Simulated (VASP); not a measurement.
Calculation: PBE GGA + U (Dudarev), VASP's PBE PAW potentials (set 64) (plane waves; VASP).

Input for VASP

**INCAR**
```
SYSTEM = NiAl
PREC = Accurate
ENCUT = 400
EDIFF = 1E-6
NELM = 100
ALGO = Normal
LREAL = .FALSE.
LASPH = .TRUE.
ISMEAR = 1
SIGMA = 0.1
GGA = PE
LMAXMIX = 4
LWAVE = .FALSE.
LCHARG = .FALSE.
ISIF = 2
LDAU = .TRUE.
LDAUTYPE = 2
LDAUL = -1 2
LDAUU = 0 5.0
LDAUJ = 0 0
LDAUPRINT = 1
LORBIT = 10
```

File KPOINTS:
```
Automatic mesh
0
Gamma
11 11 11
0 0 0
```

**POSCAR**
```
NiAl
1.0
  2.8630900000   0.0000000000   0.0000000000
  0.0000000000   2.9671610000   0.0000000000
  0.0000000000   0.0000000000   2.9642270000
Al Ni
1 1
Direct
  0.5000000000   0.5000000000   0.5000000000
  0.0091040000   0.0000000000   0.0000000000
```

POTCAR, in this order: Al Ni (PBE.64 set). Program: vasp_std.

Output of the run:

**OUTCAR**
```
 ion  position               nearest neighbor table
   1  0.500  0.500  0.500-   2 2.52   2 2.52   2 2.52   2 2.52   2 2.55   2 2.55   2 2.55   2 2.55
  LATTYP: Found a simple orthorhombic cell.
 ALAT       =     2.8630900000
 B/A-ratio  =     1.0353244222
 C/A-ratio  =     1.0363491892
 Subroutine PRICEL returns:
 Original cell was already a primitive cell.
 Subroutine GETGRP returns: Found  4 space group operations
The static configuration has the point symmetry C_2v.
The dynamic configuration has the point symmetry C_2v.
 Subroutine INISYM returns: Found  4 space group operations
 Subroutine IBZKPT returns following result:
 Found    216 irreducible k-points:

 Following reciprocal coordinates:
            Coordinates               Weight
  0.000000  0.000000  0.000000      1.000000
  0.090909  0.000000  0.000000      2.000000
  0.181818  0.000000  0.000000      2.000000
  0.272727  0.000000  0.000000      2.000000
  0.363636  0.000000  0.000000      2.000000
  0.454545  0.000000  0.000000      2.000000
  0.000000  0.090909  0.000000      2.000000
  0.090909  0.090909  0.000000      4.000000
  0.181818  0.090909  0.000000      4.000000
  0.272727  0.090909  0.000000      4.000000
  0.363636  0.090909  0.000000      4.000000
  0.454545  0.090909  0.000000      4.000000
  0.000000  0.181818  0.000000      2.000000
  0.090909  0.181818  0.000000      4.000000
  0.181818  0.181818  0.000000      4.000000
  0.272727  0.181818  0.000000      4.000000
  0.363636  0.181818  0.000000      4.000000
  0.454545  0.181818  0.000000      4.000000
  0.000000  0.272727  0.000000      2.000000
  0.090909  0.272727  0.000000      4.000000
  0.181818  0.272727  0.000000      4.000000
  0.272727  0.272727  0.000000      4.000000
  0.363636  0.272727  0.000000      4.000000
...
```

### OSZICAR
```
       N       E                     dE             d eps       ncg     rms          rms(c)
DAV:   1     0.378717690191E+02    0.37872E+02   -0.49163E+03  4368   0.111E+03
DAV:   2    -0.687401147448E+01   -0.44746E+02   -0.42538E+02  4350   0.187E+02
DAV:   3    -0.797869473999E+01   -0.11047E+01   -0.10987E+01  5080   0.402E+01
DAV:   4    -0.799379312892E+01   -0.15098E-01   -0.15095E-01  4970   0.420E+00
DAV:   5    -0.799419657259E+01   -0.40344E-03   -0.40344E-03  4876   0.692E-01    0.739E+00
DAV:   6    -0.837152497997E+01   -0.37733E+00   -0.15410E+01  4768   0.701E+01    0.719E+00
DAV:   7    -0.754157451094E+01    0.82995E+00   -0.51051E+00  4774   0.429E+01    0.137E+00
DAV:   8    -0.752819538011E+01    0.13379E-01   -0.10155E-01  4702   0.306E+00    0.628E-01
DAV:   9    -0.752497775042E+01    0.32176E-02   -0.19619E-02  5156   0.237E+00    0.745E-02
DAV:  10    -0.752501544432E+01   -0.37694E-04   -0.29892E-04  4682   0.240E-01    0.325E-02
DAV:  11    -0.752502530532E+01   -0.98610E-05   -0.48538E-05  4922   0.118E-01    0.533E-03
DAV:  12    -0.752502526780E+01    0.37526E-07   -0.35808E-06  3364   0.282E-02
   1 F= -.75250253E+01 E0= -.75250266E+01  d E =0.394418E-05
```

### OUTCAR
```
------------------------ aborting loop because EDIFF is reached ----------------------------------------
  FORCE on cell =-STRESS in cart. coord.  units (eV):
  Direction    XX          YY          ZZ          XY          YZ          ZX
  --------------------------------------------------------------------------------------
  Total       -1.4677468     -1.8824980     -1.8666048      0.0000000      0.0000000      0.0000000
  in kB      -93.3843634   -119.7726162   -118.7614221      0.0000000      0.0000000      0.0000000
  external PRESSURE =    -110.6394673 kB  Pullay stress =       0.0000000 kB
  volume of cell :       25.18
      direct lattice vectors                 reciprocal lattice vectors
     2.863090000  0.000000000  0.000000000     0.349272988  0.000000000  0.000000000
     0.000000000  2.967161000  0.000000000     0.000000000  0.337022494  0.000000000
     0.000000000  0.000000000  2.964227000     0.000000000  0.000000000  0.337356080
 POSITION                                       TOTAL-FORCE (eV/Angst)
 -----------------------------------------------------------------------------------
      1.43155      1.48358      1.48211         0.103283      0.000000      0.000000
      0.02607      0.00000      0.00000        -0.103283      0.000000      0.000000
 -----------------------------------------------------------------------------------
    total drift:                                0.000460      0.000000      0.000013
  FREE ENERGIE OF THE ION-ELECTRON SYSTEM (eV)
  ---------------------------------------------------
  free  energy   TOTEN  =        -7.5250252678 eV

  energy  without entropy=       -7.5250292120  energy(sigma->0) =       -7.52502658

 total charge

# of ion       s       p       d       tot
------------------------------------------
    1        0.381   0.380   0.000   0.761
    2        0.430   0.432   8.719   9.582
--------------------------------------------------
tot          0.812   0.812   8.719  10.343
```
(Selected blocks of OUTCAR.)

The compound is NiAl in the CsCl type structure. The cell was not relaxed at this level, atoms are displaced from their ideal sites. The run is one of a series of settings (LDAU = .TRUE., LDAUJ = 0 0, LDAUL = -1 2, LDAUTYPE = 2, LDAUU = 0 5.0 against the base run), some of them coarse on purpose. The run is not spin-polarised, so no magnetic state was tried. The electron count is odd and the run is not spin-polarised, which forces a metal.
